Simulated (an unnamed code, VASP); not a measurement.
## Cross-check of HfS2 (bilayer of 1T-HfS2 monolayer) between VASP and the unnamed code

Wanted: the spread between two codes on one cell, functional and k mesh.

Main program and level: unnamed code; plane waves, with VASP 6.6.1 beside it; single point at PBE with D3(BJ) and band structure at PBE with D3(BJ).

## Step 1: Set-up

The cell holds 6 atoms: 2 Hf and 4 S. Its edges and angles: a = 3.602 Å, b = 3.602 Å, c = 25.919 Å, α = 90.0°, β = 90.0°, γ = 120.0°. As first built, before any earlier steps moved the atoms (in the runner's words): upper sheet same orientation, shifted by (0.33, 0.67). Vacuum lies along c.

Coordinates:

```cif
data_structure
_symmetry_space_group_name_H-M 'P 1'
_symmetry_Int_Tables_number 1
_cell_length_a 3.6020
_cell_length_b 3.6020
_cell_length_c 25.9193
_cell_angle_alpha 90.000
_cell_angle_beta 90.000
_cell_angle_gamma 120.000
_cell_volume 291.23
loop_
_atom_site_label
_atom_site_type_symbol
_atom_site_fract_x
_atom_site_fract_y
_atom_site_fract_z
_atom_site_occupancy
Hf1 Hf 0.00000 0.00000 0.38407 1
Hf2 Hf 0.33333 0.66667 0.61593 1
S3 S 0.33333 0.66667 0.32794 1
S4 S 0.66667 0.33333 0.44020 1
S5 S 0.66667 0.33333 0.55980 1
S6 S 0.00000 0.00000 0.67206 1
```

## Step 2: unnamed code: single point, PBE with D3(BJ)

The unnamed code runs on its default PAW (the set named soft_2) files.

With cell and atoms fixed, the geometry can't cause a difference; cores, projectors, grids and the points listed under the comparison can.

The input, input.yaml:

```yaml
crystal:
  lattice:
    - [3.6019805965, 0.0, 0.0]
    - [-1.8009902983, 3.1194067006, 0.0]
    - [0.0, 0.0, 25.9192979592]
  atoms:
    - { symbol: Hf, position: [0.0, 0.0, 0.38406999] }
    - { symbol: Hf, position: [0.33333333, 0.66666667, 0.61593001] }
    - { symbol: S, position: [0.33333333, 0.66666667, 0.32794098] }
    - { symbol: S, position: [0.66666667, 0.33333333, 0.440199] }
    - { symbol: S, position: [0.66666667, 0.33333333, 0.559801] }
    - { symbol: S, position: [0.0, 1.0, 0.67205902] }
hamiltonian:
  xc: pbe
  pseudopotentials: { kind: paw }
  dispersion: d3bj
kpoints:
  mp_grid: { grid: [12, 12, 1] }
scf:
  occupations: { method: gaussian, width: 0.03 }
  n_extra_bands: 5
efield:
  axis: 3
  dipole_correction: true
  ramp_width: 0.04
output:
  forces: true
  eigenvalues: true
```

The run is started by

```
> dft run input.yaml --threads 4 --pin off --max-ram 9216MiB --backend cpu --events-out ev --progress --plain --runs-dir out
```

Numbers of over 12 decimals in the logs are rounded to 6 here.

Log:

```text
scf.n_extra_bands = 5 over 38 filled bands (N_el = 76.0): the run solves 43 bands
Engine: dft, aarch64-unknown-linux-gnu
Pseudopotentials: kind: paw
Pseudopotential: Hf, paw, valence charge 26, recommended cutoff 420 eV (normal), Hf.paw
Pseudopotential: S, paw, valence charge 6, recommended cutoff 420 eV (normal), S.paw
Functional definition: PBE
  parameter kappa = 0.804
  parameter beta = 0.066725
  exchange = pbe_x(kappa = kappa, mu = beta*pi^2/3)
  correlation = pbe_c(beta = beta)
Crystal: 6 atoms, lattice volume = 291.230 Å³
Basis set: ecut = 420 eV, 5607 PW (Γ), exchange–correlation on 50×50×360 points (8 copies of the dense FFT grid, shifted against one another)
Bands: 43, of which v1, the nominal top of the filled ones, is band 38 counted from 1 (37 counted from 0)
Symmetry: 6 space group operations
k-points: 19 of 144 (time reversal used)
Non-local potential: Hf, projectors of the file, l = 0: 3, l = 1: 2, l = 2: 2, l = 3: 3
Non-local potential: S, projectors of the file, l = 0: 2, l = 1: 2, l = 2: 2
PAW form: soft (Blöchl's): semilocal exchange-correlation on the pseudo side does not see the compensation charge
PAW one-centre angular grid: Hf, 590 points (default); XC on 64 Gauss nodes
PAW one-centre angular grid: S, 110 points (default); XC on 64 Gauss nodes
Initial density: superposition of atomic densities (neutral atoms: chi_scale 0, normalization atom), corrected by the library's trained network
Initial wavefunctions: pseudopotential atomic-orbital guess
Functional: x = pbe(κ = 0.804, μ = 0.219515), c = pbe(β = 0.066725)
SCF iter   1: F=—  HF=-35061.918660 eV  |F-HF|=—  |Δ(HF+E_count)|=         —  Δρ=1.14e-3  dr2=3.57e-3  ethr=1.77e-3  p=-0.000 e·Å  D=-3.72e-14 V/Å  ΔV_dip=0.00 eV  dr2_dipole=1.78e-7  V_vac-E_F(+/−)=5.77/5.77 eV  ⟨swp⟩=8.2  Hψ=3457  notcnv=0
efield: sawtooth ramp at fractional position 0.9800 (placed from the atoms, in the widest stretch of the axis that holds none; the zero of the levels goes with the place), width 0.0400; the density the first Hamiltonian is built on has a dipole p = -0.000 e·Å; the dipole correction subtracts the counter field D = -3.72e-14 V/Å, which shifts the + side's vacuum level by +0.00 eV against the − side's; the planar-averaged density in the ramp window peaks in size at 1.4e-5 e/Å³
preconditioner: auto → Resta (q_TF=auto, 2.181 Å⁻¹)  ε∞=3.4  [insulator: Δε(μ)=1.014 eV  Ē_g=10.961 eV  σ=0.030 eV  W_gap=1.00  n_scr=58 (ndim 8)  ℏωp=16.9 eV  f_vac=0.550  D(μ)=0.00/eV (n_scr^D=0)  ε∞_Penn≈3.4  vacuum switching on, ρ_ref=8.7e-3 e/Å³]
SCF iter   2: F=—  HF=-35061.924040 eV  |F-HF|=—  |Δ(HF+E_count)|=   5.38e-3  Δρ=6.86e-4  dr2=9.88e-4  ethr=4.70e-6  p=-0.000 e·Å  D=-7.59e-5 V/Å  ΔV_dip=0.00 eV  dr2_dipole=3.32e-7  V_vac-E_F(+/−)=5.78/5.78 eV  ⟨swp⟩=2.9  Hψ=1993  notcnv=0  defer=16
SCF iter   3: F=—  HF=-35061.924615 eV  |F-HF|=—  |Δ(HF+E_count)|=   5.74e-4  Δρ=2.82e-4  dr2=2.75e-4  ethr=1.30e-6  p=0.000 e·Å  D=5.06e-5 V/Å  ΔV_dip=-0.00 eV  dr2_dipole=3.18e-7  V_vac-E_F(+/−)=5.77/5.77 eV  ⟨swp⟩=2.0  Hψ=1027  notcnv=0  defer=17
SCF iter   4: F=—  HF=-35061.924851 eV  |F-HF|=—  |Δ(HF+E_count)|=   2.37e-4  Δρ=6.38e-5  dr2=4.50e-5  ethr=3.61e-7  p=-0.000 e·Å  D=-5.54e-5 V/Å  ΔV_dip=0.00 eV  dr2_dipole=3.32e-7  V_vac-E_F(+/−)=5.78/5.78 eV  ⟨swp⟩=2.5  Hψ=1430  notcnv=0  defer=17
SCF iter   5: F=—  HF=-35061.925002 eV  |F-HF|=—  |Δ(HF+E_count)|=   1.50e-4  Δρ=3.63e-5  dr2=1.32e-5  ethr=5.92e-8  p=0.000 e·Å  D=4.36e-5 V/Å  ΔV_dip=-0.00 eV  dr2_dipole=1.82e-7  V_vac-E_F(+/−)=5.78/5.78 eV  ⟨swp⟩=2.0  Hψ=1345  notcnv=0  defer=17
SCF iter   6: F=—  HF=-35061.925003 eV  |F-HF|=—  |Δ(HF+E_count)|=   9.07e-7  Δρ=1.75e-5  dr2=1.96e-6  ethr=1.74e-8  p=-0.000 e·Å  D=-2.62e-5 V/Å  ΔV_dip=0.00 eV  dr2_dipole=7.31e-8  V_vac-E_F(+/−)=5.78/5.78 eV  ⟨swp⟩=2.1  Hψ=1008  notcnv=0  defer=17
SCF iter   7: F=—  HF=-35061.925003 eV  |F-HF|=—  |Δ(HF+E_count)|=   6.20e-7  Δρ=6.51e-6  dr2=4.05e-7  ethr=2.58e-9  p=0.000 e·Å  D=3.50e-5 V/Å  ΔV_dip=-0.00 eV  dr2_dipole=1.20e-7  V_vac-E_F(+/−)=5.78/5.78 eV  ⟨swp⟩=2.2  Hψ=1379  notcnv=0  defer=17
SCF iter   8: F=-35061.925003 eV  HF=-35061.925003 eV  |F-HF|=6.64e-9  |Δ(HF+E_count)|=   1.67e-8  Δρ=2.26e-6  dr2=3.29e-8  ethr=1.32e-10  p=-0.000 e·Å  D=-7.30e-6 V/Å  ΔV_dip=0.00 eV  dr2_dipole=5.07e-9  V_vac-E_F(+/−)=5.78/5.78 eV  ⟨swp⟩=12.0  Hψ=3954  notcnv=0
SCF 1 converged in 8 iterations: F = -35061.925003 eV  dr2 = 3.29e-8
  greatest PAW one-centre occupation: 0.999 electrons in one spin orbital (limit 2), on the Hf atom at site 0 (counted from 0), in its partial waves of l = 0
SCF converged after 8 iterations
Free energy (F): -35061.925003 eV
Harris-Foulkes:  -35061.925003 eV  (|F-HF|=6.64e-9)
Internal energy: -35061.925003 eV  (E = F + TS)
E sigma→0 (E₀):  -35061.925003 eV
Fermi energy:    1.257060 eV
Dipole field:    D = 0.000072 V/Å  (p = 0.000116 e·Å, saw-weighted, corrected)
Work function:   Φ+ = 5.7804 eV   Φ− = 5.7823 eV
Levels:          The Fermi level and band energies are counted from a zero that moves with the ramp; work functions are not
--- Per-component energies (eV) ---
  E_band       = -1043.872343
  E_kinetic    = 1270.486545
  E_local      = -83593.594350  (includes V_loc(G=0)·N_el)
  E_nonlocal   = -2373.467526
  E_hartree    = 40852.657816
  E_xc         = -988.796438
  E_vxc        = -882.349835  (∫ρ·V_xc dr)
  E_paw        = -16255.115766  (= ΣΔE_a)
  E_vpaw       = 2829.737059  (= ΣTr[D̂ρ^β])
  E_aug_tail   = 0.000004  (compensation charges beyond the density's cutoff)
  E_efield     = 0.000000  (sawtooth field / dipole correction)
  E_vefield    = 0.000000  (∫n·V_field dr)
  E_ewald      = 26027.559385
  E_disp       = -1.654674  (pairwise vdW)
  E_smearing   = -0.000000  (= −TS)
  E_closure    = -0.000000  (closes the sum)
  Σ components = -35061.925003   (vs F -35061.925003, Δ=0.00e0)
--- Forces (eV/Å), atoms counted from 1 ---
  atom   1  Hf    -0.00000000    -0.00000000     0.02631135
  atom   2  Hf     0.00000000     0.00000000    -0.02618364
  atom   3  S      0.00000000     0.00000000    -0.08893795
  atom   4  S     -0.00000000    -0.00000000    -0.15674264
  atom   5  S      0.00000000     0.00000000     0.15664391
  atom   6  S     -0.00000000    -0.00000000     0.08885717
  max |Σ_I F_I| component: 5.18e-5 eV/Å
--- Band table (eV; the first three rows and the last of 19) ---
  k-point 0: bands = [... 34 lower, 0.6239, 0.6239, 0.7463, 0.7463, 2.7606, 2.7606, 2.7640, 2.7640, ... 1 higher]
  k-point 1: bands = [... 34 lower, 0.2229, 0.4230, 0.4705, 0.5363, 2.7727, 2.7926, 3.0097, 3.0305, ... 1 higher]
  k-point 2: bands = [... 34 lower, -0.2475, 0.0398, 0.1435, 0.6322, 2.5764, 2.6470, 3.5296, 3.5676, ... 1 higher]
  k-point 18: bands = [... 34 lower, -1.2368, -1.1484, -1.1483, -0.5573, 3.5370, 3.5372, 4.1423, 4.3225, ... 1 higher]
```

It took 7.3 s on 4 threads of Arm Neoverse V1, shared host; peak memory 0.67 GiB; 27 s of CPU time.

## Step 3: VASP: single point, PBE with D3(BJ)

The same cell, functional, mesh and smearing now go to VASP, with its own data sets and cutoff.

Lines of VASP's logs that name or quote its potential files are left out.

The input, INCAR:

```
SYSTEM = HfS2
PREC = Normal
ENCUT = 350
EDIFF = 1E-05
NELM = 120
ISMEAR = 0
SIGMA = 0.03
LREAL = .FALSE.
ALGO = Fast
GGA = PE
IVDW = 12
NBANDS = 22
LASPH = .TRUE.
LORBIT = 11
LWAVE = .FALSE.
LCHARG = .FALSE.
KPAR = 4
IDIPOL = 3
LDIPOL = .TRUE.
DIPOL = 0.5 0.5 0.5
```

The input, POSCAR:

```
HfS2
1.0
    3.6019805965      0.0000000000      0.0000000000
   -1.8009902983      3.1194067006      0.0000000000
    0.0000000000      0.0000000000     25.9192979592
Hf S
2 4
Direct
    0.0000000000      0.0000000000      0.3840699900
    0.3333333300      0.6666666700      0.6159300100
    0.3333333300      0.6666666700      0.3279409800
    0.6666666700      0.3333333300      0.4401990000
    0.6666666700      0.3333333300      0.5598010000
    0.0000000000      1.0000000000      0.6720590200
```

The input, KPOINTS:

```
Automatic mesh
0
Gamma
12 12 1
0 0 0
```

Potentials, in the order of the species: Hf and S (PBE family, release 64).

The run is started by

```
> mpirun -np 4 vasp_std
```

Log:

```text
[banner, memory and clock lines left out]
running    4 mpi-ranks, on    1 nodes
 distrk:  each k-point on    1 cores,    4 groups
 distr:  one band on    1 cores,    1 groups

 POSCAR found type information on POSCAR HfS
 POSCAR found :  2 types and       6 ions
 LDA part: xc-table for (Slater+PW92), standard interpolation
 POSCAR, INCAR and KPOINTS ok, starting setup
 FFT: planning ... GRIDC
 FFT: planning ... GRID_SOFT
 FFT: planning ... GRID
 WAVECAR not read
 entering main loop
       N       E                     dE             d eps       ncg     rms          rms(c)
DAV:   1     0.184224382796E+03    0.18422E+03   -0.93254E+03   836   0.811E+02
DAV:   2    -0.237787413105E+02   -0.20800E+03   -0.20074E+03  1276   0.187E+02
DAV:   3    -0.486943225717E+02   -0.24916E+02   -0.24623E+02  1070   0.736E+01
DAV:   4    -0.494353899911E+02   -0.74107E+00   -0.73825E+00  1104   0.150E+01
DAV:   5    -0.494625419624E+02   -0.27152E-01   -0.27142E-01  1178   0.274E+00    0.218E+01
RMM:   6    -0.459909035227E+02    0.34716E+01   -0.75861E+00   890   0.108E+01    0.126E+01
RMM:   7    -0.459984990011E+02   -0.75955E-02   -0.77264E+00   916   0.106E+01    0.422E+00
RMM:   8    -0.457800660646E+02    0.21843E+00   -0.12029E+00   874   0.544E+00    0.248E+00
RMM:   9    -0.457859152436E+02   -0.58492E-02   -0.12637E-01   998   0.201E+00    0.139E+00
RMM:  10    -0.457864649087E+02   -0.54967E-03   -0.38216E-02  1136   0.847E-01    0.356E-01
RMM:  11    -0.457861337934E+02    0.33112E-03   -0.57411E-03  1178   0.364E-01    0.310E-01
RMM:  12    -0.457853271261E+02    0.80667E-03   -0.31867E-03  1009   0.229E-01    0.424E-02
RMM:  13    -0.457854375001E+02   -0.11037E-03   -0.13641E-03  1078   0.141E-01    0.981E-02
RMM:  14    -0.457854535780E+02   -0.16078E-04   -0.14620E-04  1024   0.618E-02    0.411E-02
RMM:  15    -0.457856579145E+02   -0.20434E-03   -0.53483E-04  1080   0.845E-02    0.761E-02
RMM:  16    -0.457856193522E+02    0.38562E-04   -0.66579E-05   905   0.359E-02    0.357E-02
RMM:  17    -0.457857421934E+02   -0.12284E-03   -0.30598E-04  1137   0.538E-02    0.331E-02
RMM:  18    -0.457857318298E+02    0.10364E-04   -0.77317E-05   866   0.337E-02    0.525E-03
RMM:  19    -0.457857707023E+02   -0.38872E-04   -0.11094E-05   597   0.153E-02    0.310E-03
RMM:  20    -0.457857800021E+02   -0.92998E-05   -0.28077E-06   463   0.769E-03
   1 F= -.47440215E+02 E0= -.47440215E+02  d E =-.506473E-15
```

Parts of OUTCAR (step 3):

```text
ion  position               nearest neighbor table
   1  0.000  0.000  0.384-   3 2.54   4 2.54   4 2.54   3 2.54   4 2.54   3 2.54
   2  0.333  0.667  0.616-   5 2.54   6 2.54   5 2.54   6 2.54   6 2.54   5 2.54
   3  0.333  0.667  0.328-   1 2.54   1 2.54   1 2.54
   4  0.667  0.333  0.440-   1 2.54   1 2.54   1 2.54
   5  0.667  0.333  0.560-   2 2.54   2 2.54   2 2.54
   6  0.000  0.000  0.672-   2 2.54   2 2.54   2 2.54

  LATTYP: Found a hexagonal cell.
 ALAT       =     3.6019805965
 C/A-ratio  =     7.1958460810

 Subroutine GETGRP returns: Found 12 space group operations
 (whereof  6 operations were pure point group operations)

The static configuration has the point symmetry C_3v.
 The point group associated with its full space group is D_3d.

 Found     19 irreducible k-points:

   k-points           NKPTS =     19   k-points in BZ     NKDIM =     19   number of bands    NBANDS=     22

   dimension x,y,z NGX =    16 NGY =   16 NGZ =  120
   dimension x,y,z NGXF=    32 NGYF=   32 NGZF=  240

   ENCUT  =  350.0 eV  25.72 Ry    5.07 a.u.   5.49  5.49 39.54*2*pi/ulx,y,z

   NELECT =      32.0000    total number of electrons

 k-points in reciprocal lattice and weights: Automatic mesh
   0.00000000  0.00000000  0.00000000       0.007
   0.08333333  0.00000000  0.00000000       0.042
   0.16666667  0.00000000  0.00000000       0.042
   0.25000000  0.00000000  0.00000000       0.042
   0.33333333  0.00000000  0.00000000       0.042
   0.41666667 -0.00000000  0.00000000       0.042
   0.50000000  0.00000000  0.00000000       0.021
   0.08333333  0.08333333  0.00000000       0.042
   0.16666667  0.08333333  0.00000000       0.083
[...]
0.33333333  0.25000000  0.00000000       0.083
   0.33333333  0.33333333  0.00000000       0.014

 dipolmoment           0.000000      0.000000      0.000006 electrons x Angstroem

 average (electrostatic) potential at core
       1 -43.2207       2 -43.2206       3 -92.2765       4 -92.3539       5 -92.3539
       6 -92.2764

 E-fermi :  -1.7065

 k-point     1 :       0.0000    0.0000    0.0000
  band No.  band energies     occupation
    ...
     12      -2.2737      2.00000
     13      -1.9843      2.00000
     14      -1.9843      2.00000
     15      -1.8620      2.00000
     16      -1.8620      2.00000
     17       0.1472      0.00000
     18       0.1472      0.00000
     19       0.1510      0.00000
     20       0.1510      0.00000
     21       0.6606      0.00000
    ...

 k-point     2 :       0.0833    0.0000    0.0000
  band No.  band energies     occupation
    ...
     12      -2.5081      2.00000
     13      -2.3834      2.00000
     14      -2.1833      2.00000
     15      -2.1370      2.00000
     16      -2.0699      2.00000
     17       0.1589      0.00000
     18       0.1794      0.00000
     19       0.3948      0.00000
     20       0.4154      0.00000
     21       0.8317      0.00000
    ...

 k-point     3 :       0.1667    0.0000    0.0000
  band No.  band energies     occupation
    ...
     12      -3.3906      2.00000
     13      -2.8504      2.00000
     14      -2.5628      2.00000
     15      -2.4592      2.00000
     16      -1.9733      2.00000
     17      -0.0364      0.00000
     18       0.0341      0.00000
     19       0.9114      0.00000
     20       0.9490      0.00000
     21       1.2239      0.00000
    ...

 Edisp (eV)   -1.65444

  Total      -0.29434    -0.29434     0.52630     0.00000    -0.00000     0.00000
  in kB      -1.61928    -1.61928     2.89539     0.00000    -0.00000     0.00000
  external pressure =       -0.11 kB  Pullay stress =        0.00 kB

  energy-cutoff  :      350.00
  volume of cell :      291.23
      direct lattice vectors                 reciprocal lattice vectors
     3.601980596  0.000000000  0.000000000     0.277625038  0.160286890  0.000000000
    -1.800990298  3.119406701  0.000000000     0.000000000  0.320573781  0.000000000
     0.000000000  0.000000000 25.919297959     0.000000000  0.000000000  0.038581292

 POSITION                                       TOTAL-FORCE (eV/Angst)
 -----------------------------------------------------------------------------------
      0.00000      0.00000      9.95482        -0.000000     -0.000000      0.022732
     -0.00000      2.07960     15.96447         0.000000     -0.000000     -0.022732
     -0.00000      2.07960      8.50000        -0.000000     -0.000000      0.003769
      1.80099      1.03980     11.40965        -0.000000      0.000000     -0.246096
      1.80099      1.03980     14.50965         0.000000     -0.000000      0.246096
      0.00000      0.00000     17.41930        -0.000000     -0.000000     -0.003769
 -----------------------------------------------------------------------------------
    total drift:                               -0.000007      0.000005      0.000283

  FREE ENERGIE OF THE ION-ELECTRON SYSTEM (eV)
  ---------------------------------------------------
  free  energy   TOTEN  =       -47.4402150049 eV

  energy  without entropy=      -47.4402150049  energy(sigma->0) =      -47.44021500

 vacuum level on the upper side and lower side of the slab         4.121         4.120

 total charge
# of ion       s       p       d       tot
------------------------------------------
    1        0.492   0.656   1.957   3.105
    2        0.492   0.656   1.957   3.105
    3        1.342   2.427   0.000   3.770
    4        1.345   2.426   0.000   3.772
    5        1.345   2.426   0.000   3.772
    6        1.342   2.427   0.000   3.770
--------------------------------------------------
tot          6.360  11.019   3.914  21.292

[... 3 further parts left out ...]
```

The data set Hf keeps the semicore shell frozen, which is cheaper and a little less accurate.

## Step 4: Comparison

Known differences besides the potentials themselves: the data sets hold 76 valence electrons in the unnamed code (default PAW (the set named soft_2) files) and 32 in VASP; the cutoff is 420 eV in the unnamed code and 350 eV in VASP (PREC = Normal). Total energies have different zeros and are not compared.

Both answers:

```tsv
quantity	unnamed code	VASP	difference
gap on the k mesh (eV)	1.022	1.024	-0.002
```

Forces (eV/Å; atoms numbered as in POSCAR):

```tsv
atom	unnamed code x, y, z	VASP x, y, z
Hf1	0.000, 0.000, 0.026	0.000, 0.000, 0.023
Hf2	0.000, 0.000, -0.026	0.000, 0.000, -0.023
S3	0.000, 0.000, -0.089	0.000, 0.000, 0.004
S4	0.000, 0.000, -0.157	0.000, 0.000, -0.246
S5	0.000, 0.000, 0.157	0.000, 0.000, 0.246
S6	0.000, 0.000, 0.089	0.000, 0.000, -0.004
```

The forces differ by 43 meV/Å r.m.s., which is 52.1 % of the r.m.s. force of 0.08 eV/Å (both taken over all components). A gap on the mesh is an upper bound, since the band edges may lie between its points; neither run holds spin-orbit coupling, which can move the band edges of a compound of Hf.

## Step 5: Further runs

Further runs change the set-up of one program: the unnamed code's method, potentials or start, or VASP's data sets, cutoff or form of LDA. The table gives the unnamed code less VASP for each quantity, since a change that brings one quantity closer may part another.

```tsv
run	r.m.s. force difference (meV/Å)	gap on the k mesh (eV)
as above	43	-0.0023
The unnamed code's larger PAW set (cutoff 620 eV)	46	-0.0048
norm-conserving potentials (cutoff 1143 eV)	43	-0.0034
```

Wall times of the further runs, in the table's order: the unnamed code 19 s and the unnamed code 34 s, on 4 threads of Arm Neoverse V1, shared host.

(Part 1 of 2 ends here.)

[Lines on the potential files, build, host, timing and source positions are cut from VASP's logs without a mark.]

[Logs are printed without paths, hosts, clocks, repeated set-up lines and the standing remarks that a program may print on its own settings, such as how far it seeks lower states.]

[Hosts, paths, dates, database ids (printed as entryN), source tags and the programs' standing remarks are cut or masked in the printed files.]
